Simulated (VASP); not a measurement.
# Ga2PN (R3m) in VASP: a series of runs, part 2 of 2

VASP 6.6.1. Earlier steps stand in the parts before.

## 3. Band structure, PBEsol, non-collinear spin, zero start, spin-orbit coupling

INCAR reads:

```
PREC = Accurate
ENCUT = 520
EDIFF = 1E-7
ISMEAR = 0
SIGMA = 0.02
LREAL = F
LASPH = T
NELM = 100
ALGO = Normal
ISIF = 2
LWAVE = F
LCHARG = F
MAGMOM = 0 0 0 0 0 0 0 0 0 0 0 0
LORBIT = 11
LSORBIT = T
GGA_COMPAT = F
GGA = PS
NBANDS = 50
KPAR = 4
```

KPOINTS reads:

```
regular mesh
0
Gamma
  8 8 8
```

POSCAR reads:

```
Ga2PN                                   
1.0
    0.0000000000     -2.4805361939     -2.4805361939
   -2.4805361939      0.0000000000     -2.4805361939
    2.5381306184      2.5381306184     -5.0186668123
  Ga              N               P             
     2     1     1
Direct
     0.5108254847514331    0.5108254847514331    0.4675235457457009
     0.9869935657855927    0.9869935657855928    0.0390193026432211
     0.8754652160898818    0.8754652160898819    0.3736043517303540
     0.3767157333730921    0.3767157333730921    0.8698527998807239
```

KPOINTS_OPT reads:

```
path GLB1,BZGX,QFP1Z,LP
20
line-mode
reciprocal
 0.0000000000  0.0000000000  0.0000000000  G
 0.0000000000 -0.5000000000  0.0000000000  L

 0.0000000000 -0.5000000000  0.0000000000  L
 0.3750000000 -0.3125000000  0.1875000000  B1

 0.3125000000 -0.3125000000  0.5000000000  B
 0.0000000000  0.0000000000  0.5000000000  Z

 0.0000000000  0.0000000000  0.5000000000  Z
 0.0000000000  0.0000000000  0.0000000000  G

 0.0000000000  0.0000000000  0.0000000000  G
 0.3437500000 -0.3437500000  0.0000000000  X

 0.3437500000 -0.3125000000  0.3437500000  Q
 0.5000000000  0.0000000000  0.5000000000  F

 0.5000000000  0.0000000000  0.5000000000  F
 0.4687500000  0.0000000000  0.6562500000  P1

 0.4687500000  0.0000000000  0.6562500000  P1
 0.0000000000  0.0000000000  0.5000000000  Z

 0.0000000000 -0.5000000000  0.0000000000  L
 0.0000000000 -0.4687500000  0.3437500000  P
```

Potentials or basis: VASP PAW PBE potentials, release 64 (Ga_d, N, P).

Started as:

```
$ cat potpaw_PBE.64/Ga_d/POTCAR potpaw_PBE.64/N/POTCAR potpaw_PBE.64/P/POTCAR > POTCAR
$ mpirun -np 4 vasp_ncl > vasp.out
```

OUTCAR:

```text
PREC = Accurate
   ENCUT = 520
   EDIFF = 1E-7
   ISMEAR = 0
   LREAL = F
   LASPH = T
   NELM = 100
   ISIF = 2
   LORBIT = 11
   LSORBIT = T
   GGA = PS

 ion  position               nearest neighbor table
   1  0.511  0.511  0.468-   3 2.10   3 2.10   3 2.10   4 2.34
   2  0.987  0.987  0.039-   3 1.95   4 2.25   4 2.25   4 2.25
   3  0.875  0.875  0.374-   2 1.95   1 2.10   1 2.10   1 2.10
   4  0.377  0.377  0.870-   2 2.25   2 2.25   2 2.25   1 2.34

  LATTYP: Found a trigonal (rhomboedric) cell.
 ALAT       =     6.1701888662
 COS(alpha) =     0.8383803280

  Lattice vectors:

 A1 = (   2.5381306184,   5.0186668123,  -2.5381306184)
 A2 = (   5.0186668123,   2.5381306184,  -2.5381306184)
 A3 = (   2.5381306184,   2.5381306184,  -5.0186668123)

Analysis of symmetry for initial positions (statically):
=====================================================================
 Subroutine PRICEL returns:
 Original cell was already a primitive cell.

 Routine SETGRP: Setting up the symmetry group for a
 trigonal (rhombohedral) supercell.

 Subroutine GETGRP returns: Found  6 space group operations
 (whereof  6 operations were pure point group operations)
 out of a pool of 12 trial point group operations.

The static configuration has the point symmetry C_3v.

Analysis of symmetry for dynamics (positions and initial velocities):
=====================================================================
 Subroutine PRICEL returns:
 Original cell was already a primitive cell.

 Routine SETGRP: Setting up the symmetry group for a
 trigonal (rhombohedral) supercell.

 Subroutine GETGRP returns: Found  6 space group operations
 (whereof  6 operations were pure point group operations)
 out of a pool of 12 trial point group operations.

The dynamic configuration has the point symmetry C_3v.

Analysis of structural, dynamic, and magnetic symmetry:
=====================================================================
 Subroutine PRICEL returns:
 Original cell was already a primitive cell.

 Routine SETGRP: Setting up the symmetry group for a
 trigonal (rhombohedral) supercell.

 Subroutine GETGRP returns: Found  6 space group operations
 (whereof  6 operations were pure point group operations)
 out of a pool of 12 trial point group operations.

The overall configuration has the point symmetry C_3v.

 Subroutine INISYM returns: Found  6 space group operations
 (whereof  6 operations are pure point group operations),
 and found     1 'primitive' translations

----------------------------------------------------------------------------------------

                                     Primitive cell

  volume of cell :      62.1147

  direct lattice vectors                    reciprocal lattice vectors
     0.000000000 -2.480536194 -2.480536194     0.101359666 -0.301778979 -0.101359666
    -2.480536194  0.000000000 -2.480536194    -0.301778979  0.101359666 -0.101359666
     2.538130618  2.538130618 -5.018666812     0.099059646  0.099059646 -0.099059646

  length of vectors
     3.508007927  3.508007927  6.170188866     0.334092975  0.334092975  0.171576340

  position of ions in fractional coordinates (direct lattice)
[... 137 lines left out ...]

 val. band max:        5.9224740174   @ k =   0.1250   0.0000   0.0000
 cond. band min:       5.9302256652   @ k =   0.0000   0.0000   0.5000
 fundamental gap:      0.0077516477
 Fermi energy:         5.9271246440

 k-point     1 :       0.0000    0.0000    0.0000
  band No.  band energies     occupation
      1     -10.4682      1.00000
      2     -10.4682      1.00000
      3      -9.6766      1.00000
      4      -9.6766      1.00000
      5      -9.6369      1.00000
      6      -9.6369      1.00000
[... 1213 lines left out ...]
     47      12.6017      0.00000
     48      12.6216      0.00000

 [... further k-points ...]

 [bands above 48 left out]

------------------------ aborting loop because EDIFF is reached ----------------------------------------

  FORCE on cell =-STRESS in cart. coord.  units (eV):
  Direction    XX          YY          ZZ          XY          YZ          ZX
  --------------------------------------------------------------------------------------
  -------------------------------------------------------------------------------------
  Total        0.0341597      0.0341597      0.0341597      0.0298463     -0.0298463     -0.0298463
  in kB        0.8811104      0.8811104      0.8811104      0.7698498     -0.7698498     -0.7698498
  external PRESSURE =       0.8811104 kB  Pullay stress =       0.0000000 kB

 VOLUME and BASIS-vectors are now :
 -----------------------------------------------------------------------------
  energy-cutoff  :      520.00
  volume of cell :       62.11
      direct lattice vectors                 reciprocal lattice vectors
     0.000000000 -2.480536194 -2.480536194     0.101359666 -0.301778979 -0.101359666
    -2.480536194  0.000000000 -2.480536194    -0.301778979  0.101359666 -0.101359666
     2.538130618  2.538130618 -5.018666812     0.099059646  0.099059646 -0.099059646

 POSITION                                       TOTAL-FORCE (eV/Angst)
 -----------------------------------------------------------------------------------
     -0.08049     -0.08049     -4.88059        -0.009746     -0.009746      0.009746
     -2.34924     -2.34924     -5.09237         0.004193      0.004193     -0.004193
     -1.22337     -1.22337     -6.21824        -0.001945     -0.001945      0.001945
      1.27334      1.27334     -6.23442         0.007498      0.007498     -0.007498
 -----------------------------------------------------------------------------------
    total drift:                                0.000199      0.000199     -0.000192

  FREE ENERGIE OF THE ION-ELECTRON SYSTEM (eV)
  ---------------------------------------------------
  free  energy   TOTEN  =       -21.9723676736 eV

  energy  without entropy=      -21.9721369559  energy(sigma->0) =      -21.97225231

 Spin-Orbit-Coupling matrix elements

 Ion:    1  E_soc:     -0.0101619
 l=   1
     0.0000000    -0.0008753    -0.0008753
    -0.0008753     0.0000000    -0.0008753
    -0.0008753    -0.0008753     0.0000000
 l=   2
     0.0000000    -0.0001667     0.0000000    -0.0001667    -0.0006517
    -0.0001667     0.0000000    -0.0004887    -0.0001667    -0.0001629
     0.0000000    -0.0004887     0.0000000    -0.0004887     0.0000000
    -0.0001667    -0.0001667    -0.0004887     0.0000000    -0.0001629
    -0.0006517    -0.0001629     0.0000000    -0.0001629     0.0000000
 l=   3
     0.0000000     0.0000000     0.0000000     0.0000000     0.0000000     0.0000000     0.0000000
     0.0000000     0.0000000     0.0000000     0.0000000     0.0000000     0.0000000     0.0000000
     0.0000000     0.0000000     0.0000000     0.0000000     0.0000000     0.0000000     0.0000000
     0.0000000     0.0000000     0.0000000     0.0000000     0.0000000     0.0000000     0.0000000
[... 49 lines left out ...]
 l=   2
     0.0000000     0.0000000     0.0000000     0.0000000     0.0000000
     0.0000000     0.0000000     0.0000000     0.0000000     0.0000000
     0.0000000     0.0000000     0.0000000     0.0000000     0.0000000
     0.0000000     0.0000000     0.0000000     0.0000000     0.0000000
     0.0000000     0.0000000     0.0000000     0.0000000     0.0000000
 l=   3
     0.0000000     0.0000000     0.0000000     0.0000000     0.0000000     0.0000000     0.0000000
     0.0000000     0.0000000     0.0000000     0.0000000     0.0000000     0.0000000     0.0000000
     0.0000000     0.0000000     0.0000000     0.0000000     0.0000000     0.0000000     0.0000000
     0.0000000     0.0000000     0.0000000     0.0000000     0.0000000     0.0000000     0.0000000
     0.0000000     0.0000000     0.0000000     0.0000000     0.0000000     0.0000000     0.0000000
     0.0000000     0.0000000     0.0000000     0.0000000     0.0000000     0.0000000     0.0000000
     0.0000000     0.0000000     0.0000000     0.0000000     0.0000000     0.0000000     0.0000000

 total charge

# of ion       s       p       d       tot
------------------------------------------
    1        0.806   0.706  10.058  11.571
    2        0.863   0.997  10.087  11.947
    3        1.239   2.361   0.000   3.600
    4        1.019   1.592   0.000   2.611
--------------------------------------------------
tot          3.927   5.656  20.145  29.729

 magnetization (x)

# of ion       s       p       d       tot
------------------------------------------
    1       -0.000   0.000   0.000  -0.000
    2        0.000   0.000   0.000   0.000
    3        0.000   0.000   0.000   0.000
    4        0.000   0.000   0.000   0.000
--------------------------------------------------
tot         -0.000   0.000   0.000   0.000

 magnetization (y)

# of ion       s       p       d       tot
------------------------------------------
    1        0.000   0.000   0.000   0.000
    2        0.000   0.000   0.000   0.000
    3        0.000   0.000   0.000   0.000
    4        0.000   0.000   0.000   0.000
--------------------------------------------------
tot          0.000   0.000   0.000   0.000

 magnetization (z)

# of ion       s       p       d       tot
------------------------------------------
    1        0.000   0.000   0.000   0.000
    2        0.000   0.000   0.000   0.000
    3        0.000   0.000   0.000   0.000
    4        0.000   0.000   0.000   0.000
--------------------------------------------------
tot          0.000   0.000   0.000   0.000
```

Wall time 16 min (4 MPI ranks of Intel Xeon Platinum 8488C (Sapphire Rapids), shared host); peak memory 1 GiB.

Results:

```
Free energy                                           : -21.9724 eV
Pressure                                              : 0.1 GPa
Largest force                                         : 0.017 eV/Å
Net moment                                            : 0.00 μB per cell
Valence electrons inside the program's atomic spheres : Ga 11.57, 11.95; N 3.60; P 2.61
```

Forces in eV/Å, atoms in the order of the input:
```
Ga  -0.010 -0.010  0.010
Ga   0.004  0.004 -0.004
N   -0.002 -0.002  0.002
P    0.007  0.007 -0.007
```

Stress tensor (GPa, compression positive):
```
 0.09  0.08 -0.08
 0.08  0.09 -0.08
-0.08 -0.08  0.09
```

Moments on the atoms (μB; x, y, z):
```
Ga  0.00 0.00 0.00
Ga  0.00 0.00 0.00
N   0.00 0.00 0.00
P   0.00 0.00 0.00
```

Caveat: the PAW data sets were made with another functional, which shifts forces and pressure a little.
